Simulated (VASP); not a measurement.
The input files of a VASP run:

### POSCAR
```
Cl
1
    2.2400000000    -3.1200000000     0.0000000000
    2.2400000000     3.1200000000     0.0000000000
    0.0000000000     0.0000000000     8.2600000000
Cl
4
Direct
  0.8773140000   0.8801580000   0.8994340000
  0.6204770000   0.6178910000   0.3977180000
  0.3814560000   0.3781970000   0.6028440000
  0.1207540000   0.1237550000   0.1000040000
```

INCAR:
```
SYSTEM = Cl
PREC = Accurate
ENCUT = 300
EDIFF = 1E-6
NELM = 100
ALGO = Normal
LREAL = .FALSE.
LASPH = .TRUE.
ISMEAR = -1
SIGMA = 0.02
GGA = PE
LWAVE = .FALSE.
LCHARG = .FALSE.
ISIF = 2
```

File KPOINTS:
```
K-points
0
G
 7 7 3
```

POTCAR, in this order: Cl (PBE.64 set). Program: vasp_std.

### Question
Translate this PBE calculation to the unnamed code.

### Answer
One equivalent input (not run):
Unnamed-code input:
```yaml
crystal:
  lattice:
    - [2.2400000, -3.1200000, 0.0000000]
    - [2.2400000, 3.1200000, 0.0000000]
    - [0.0000000, 0.0000000, 8.2600000]
  atoms:
    - { symbol: Cl, position: [0.8773140, 0.8801580, 0.8994340] }
    - { symbol: Cl, position: [0.6204770, 0.6178910, 0.3977180] }
    - { symbol: Cl, position: [0.3814560, 0.3781970, 0.6028440] }
    - { symbol: Cl, position: [0.1207540, 0.1237550, 0.1000040] }
kpoints:
  mp_grid: { grid: [7, 7, 3] }
hamiltonian:
  xc: pbe
  pseudopotentials: { kind: paw }
scf:
  occupations: { method: fermi_dirac, width: 0.02 }
  max_iter: 100
output: { forces: true, stress: true, eigenvalues: true }
```
Limits of the translation: each code has its own PAW files, so the cut-off isn't converted (ENCUT is set for VASP's; basis.ecutwfc is left out, and the unnamed code then takes the one that its files recommend); the unnamed code stops its SCF on the density residual and VASP on the energy change (EDIFF).

The structure is a typed Cl crystal. The cell was not relaxed at this level, atoms are displaced from their ideal sites.
